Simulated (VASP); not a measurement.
# YBRh3 (Pm-3m) in VASP: notebook, part 2 of 2

VASP 6.6.1. The steps go on from the part before.

## 3. Relaxation of cell and atoms, PBEsol

This run uses another cell than the first one, of 14.19 Å³/atom.

INCAR reads:

```
SYSTEM = YBRh3
PREC = Accurate
ENCUT = 600
EDIFF = 1E-6
ISMEAR = -1
SIGMA = 0.1
LREAL = .False.
LASPH = .True.
NELM = 80
ALGO = Normal
ISIF = 3
LWAVE = .False.
LCHARG = .False.
GGA = PS
IBRION = 2
NSW = 60
EDIFFG = -0.03
```

KPOINTS reads:

```
Automatic mesh
0
Gamma
  4 4 4
  0 0 0
```

POSCAR reads:

```
YBRh3
1.0
    4.1400000000      0.0000000000      0.0000000000
    0.0000000000      4.1400000000      0.0000000000
    0.0000000000      0.0000000000      4.1400000000
Y B Rh
1 1 3
Direct
    0.0000000000      0.0000000000      0.0000000000
    0.5000000000      0.5000000000      0.5000000000
    0.5000000000      0.5000000000      0.0000000000
    0.0000000000      0.5000000000      0.5000000000
    0.5000000000      0.0000000000      0.5000000000
```

Potentials or basis: VASP PAW PBE potentials, release 64 (Y_sv, B, Rh_pv).

On the command line:

```bash
> cat potpaw_PBE.64/Y_sv/POTCAR potpaw_PBE.64/B/POTCAR potpaw_PBE.64/Rh_pv/POTCAR > POTCAR
> mpirun -np 1 vasp_std > vasp.out
```

OUTCAR:

```text
SYSTEM = YBRh3
   PREC = Accurate
   ENCUT = 600
   EDIFF = 1E-6
   ISMEAR = -1
   LREAL = .False.
   LASPH = .True.
   NELM = 80
   ISIF = 3
   GGA = PS
   IBRION = 2
   NSW = 60
   EDIFFG = -0.03

 ion  position               nearest neighbor table
   1  0.000  0.000  0.000-   3 2.93   4 2.93   5 2.93   4 2.93   5 2.93   3 2.93   4 2.93   4 2.93
                             3 2.93   5 2.93   5 2.93   3 2.93
   2  0.500  0.500  0.500-   3 2.07   4 2.07   5 2.07   3 2.07   5 2.07   4 2.07
   3  0.500  0.500  0.000-   2 2.07   2 2.07   4 2.93   5 2.93   1 2.93   4 2.93   5 2.93   1 2.93
                             5 2.93   5 2.93   1 2.93   4 2.93   4 2.93   1 2.93
   4  0.000  0.500  0.500-   2 2.07   2 2.07   3 2.93   5 2.93   1 2.93   3 2.93   1 2.93   5 2.93
                             1 2.93   1 2.93   3 2.93   5 2.93   3 2.93   5 2.93
   5  0.500  0.000  0.500-   2 2.07   2 2.07   3 2.93   4 2.93   1 2.93   3 2.93   1 2.93   3 2.93
                             4 2.93   3 2.93   1 2.93   4 2.93   1 2.93   4 2.93

  LATTYP: Found a simple cubic cell.
 ALAT       =     4.1400000000

  Lattice vectors:

 A1 = (   4.1400000000,   0.0000000000,   0.0000000000)
 A2 = (   0.0000000000,   4.1400000000,   0.0000000000)
 A3 = (   0.0000000000,   0.0000000000,   4.1400000000)

Analysis of symmetry for initial positions (statically):
=====================================================================
 Subroutine PRICEL returns:
 Original cell was already a primitive cell.

 Routine SETGRP: Setting up the symmetry group for a
 simple cubic supercell.

 Subroutine GETGRP returns: Found 48 space group operations
 (whereof 48 operations were pure point group operations)
 out of a pool of 48 trial point group operations.

The static configuration has the point symmetry O_h .

Analysis of symmetry for dynamics (positions and initial velocities):
=====================================================================
 Subroutine PRICEL returns:
 Original cell was already a primitive cell.

 Routine SETGRP: Setting up the symmetry group for a
 simple cubic supercell.

 Subroutine GETGRP returns: Found 48 space group operations
 (whereof 48 operations were pure point group operations)
 out of a pool of 48 trial point group operations.
[... 105 lines left out ...]
   EMIN   =  10.00;   EMAX   =-10.00  energy-range for DOS
   EFERMI =   0.00;   METHOD = LEGACY
   ISMEAR =    -1;   SIGMA  =   0.10  broadening in eV -4-tet -1-fermi 0-gaus
   EFERMI_NEDOS =   21; number of points for ismear=-14 and -15
   IALGO  =     38    algorithm
   IMIX   =      4    mixing-type and parameters
     AMIX     =   0.40;   BMIX     =  1.00
     AMIX_MAG =   1.60;   BMIX_MAG =  1.00
  volume/ion in A,a.u.               =      14.19        95.77
  Fermi-wavevector in a.u.,A,eV,Ry     =   1.539425  2.909091 32.243479  2.369829
  Thomas-Fermi vector in A             =   2.645655
   LORBIT       =      0    0 simple, 1 ext, 2 COOP (PROOUT), +10 PAW based schemes
   GGA     = PS    functional components
   LHFCALC =     F    Hartree Fock is set to
   AEXX    =    0.0000 exact exchange contribution
   IVDW    =     0    specifies the selected vdW correction
   LEPSILON=     F    determine dielectric tensor
   LRPA    =     F    only Hartree local field effects (RPA)
 conjugate gradient relaxation of ions
 non-spin polarized calculation
  energy-cutoff  :      600.00
  volume of cell :       70.96
 maximum number of plane-waves:      2392
 NGX is ok and might be reduce to    36
   NGX = 17   NGY = 17   NGZ = 17

--------------------------------------- Ionic step        1  -------------------------------------------

 number of electron      59.0000027 magnetization

 Free energy of the ion-electron system (eV)
  ---------------------------------------------------
  ext. energy  EPLUGINS =         0.00000000
  ---------------------------------------------------
  free energy    TOTEN  =       -42.25786557 eV

  energy without entropy =      -42.18278051  energy(sigma->0) =      -42.22032304

------------------------ aborting loop because EDIFF is reached ----------------------------------------

  FORCE on cell =-STRESS in cart. coord.  units (eV):
  Direction    XX          YY          ZZ          XY          YZ          ZX
  --------------------------------------------------------------------------------------
  -------------------------------------------------------------------------------------
  Total        0.5665882      0.5665882      0.5665882      0.0000000      0.0000000     -0.0000000
  in kB       12.7931381     12.7931381     12.7931381      0.0000000      0.0000000     -0.0000000
  external PRESSURE =      12.7931381 kB  Pullay stress =       0.0000000 kB
[... 65 lines left out ...]
--------------------------------------- Ionic step        3  -------------------------------------------

 number of electron      59.0000026 magnetization

 Free energy of the ion-electron system (eV)
  ---------------------------------------------------
  ext. energy  EPLUGINS =         0.00000000
  ---------------------------------------------------
  free energy    TOTEN  =       -42.25966268 eV

  energy without entropy =      -42.18370300  energy(sigma->0) =      -42.22168284

 E-fermi :   8.5465     XC(G=0): -12.9320

 val. band max:        8.4684354846   @ k =   0.5000   0.2500   0.2500
 cond. band min:       8.6606515163   @ k =   0.5000   0.5000   0.5000
 fundamental gap:      0.1922160317
 Fermi energy:         8.5464667388

 k-point     1 :       0.0000    0.0000    0.0000
  band No.  band energies     occupation
      1     -37.8726      2.00000
      2     -37.8726      2.00000
      3     -37.8726      2.00000
      4     -37.3600      2.00000
      5     -37.3600      2.00000
      6     -37.3600      2.00000
[... 401 lines left out ...]
  FREE ENERGIE OF THE ION-ELECTRON SYSTEM (eV)
  ---------------------------------------------------
  free  energy   TOTEN  =       -42.2596626820 eV

  energy  without entropy=      -42.1837030029  energy(sigma->0) =      -42.22168284

 reached required accuracy - stopping structural energy minimisation
```

OSZICAR:

```text
N       E                     dE             d eps       ncg     rms          rms(c)
DAV:   1     0.705250977867E+03    0.70525E+03   -0.38236E+04   700   0.203E+03
DAV:   2    -0.111491692308E+02   -0.71640E+03   -0.70447E+03   732   0.577E+02
DAV:   3    -0.441003830349E+02   -0.32951E+02   -0.32078E+02   898   0.113E+02
[... 28 lines left out ...]
DAV:   5    -0.422595997577E+02    0.89132E-03   -0.29302E-03   835   0.246E-01    0.568E-01
DAV:   6    -0.422596217807E+02   -0.22023E-04   -0.57103E-04   758   0.995E-02    0.236E-01
DAV:   7    -0.422596641774E+02   -0.42397E-04   -0.42042E-04   793   0.112E-01    0.571E-02
DAV:   8    -0.422596631800E+02    0.99734E-06   -0.20882E-05   853   0.280E-02    0.285E-02
DAV:   9    -0.422596626820E+02    0.49803E-06   -0.22686E-06   606   0.719E-03
   3 F= -.42259663E+02 E0= -.42221683E+02  d E =-.179711E-02
```

CONTCAR:

```text
YBRh3
   1.00000000000000
     4.1487201410285222    0.0000000000000000   -0.0000000000000000
     0.0000000000000000    4.1487201410285222   -0.0000000000000000
     0.0000000000000000    0.0000000000000000    4.1487201410285222
  Y               B               Rh
     1     1     3
Direct
     0.0000000000000000    0.0000000000000000    0.0000000000000000
     0.5000000000000000    0.5000000000000000    0.5000000000000000
     0.5000000000000000    0.5000000000000000    0.0000000000000000
     0.0000000000000000    0.5000000000000000    0.5000000000000000
     0.5000000000000000    0.0000000000000000    0.5000000000000000

  0.00000000E+00  0.00000000E+00  0.00000000E+00
  0.00000000E+00  0.00000000E+00  0.00000000E+00
  0.00000000E+00  0.00000000E+00  0.00000000E+00
  0.00000000E+00  0.00000000E+00  0.00000000E+00
  0.00000000E+00  0.00000000E+00  0.00000000E+00
```

Wall time 81 s (1 thread of Intel Xeon Platinum 8259CL at 2.50GHz (Skylake/Cascade Lake), shared host); peak memory 0.23 GiB.

Results:

* Free energy: -42.2597 eV
* Relaxed volume: 14.28 Å³/atom
* Relaxed cell: a = 4.149 Å, b = 4.149 Å, c = 4.149 Å, α = 90.00°, β = 90.00°, γ = 90.00°
* Space group after relaxing (to 0.1 Å): Pm-3m (No. 221)
* Energy gained by relaxing: 0.4 meV/atom
* Ionic steps: 3
* Pressure after relaxing: 0.0 GPa
* Band gap on the k mesh: zero (an odd number of electrons rules out a gap without spin polarisation)

The path:
```
step  energy change (eV)  largest force (eV/Å)  pressure (GPa)  volume (Å³)
   1              0.0000                0.0000            1.28        70.96
   2              0.0027                0.0000           -1.98        72.13
   3             -0.0018                0.0000            0.04        71.41
```

Final structure:
```
Y B Rh
1.0
     4.14872    0.00000    0.00000
     0.00000    4.14872    0.00000
     0.00000    0.00000    4.14872
Y B Rh
1 1 3
Direct
  0.00000 0.00000 0.00000
  0.50000 0.50000 0.50000
  0.50000 0.50000 0.00000
  0.00000 0.50000 0.50000
  0.50000 0.00000 0.50000
```

Caveat: the k points lie up to 0.38 Å⁻¹ apart in the final cell, too coarse for converged energies and pressures of a metal; the PAW data sets were made with another functional, which shifts forces and pressure a little.

The gap in the log of VASP goes by the Fermi energy; the results here count the filled bands.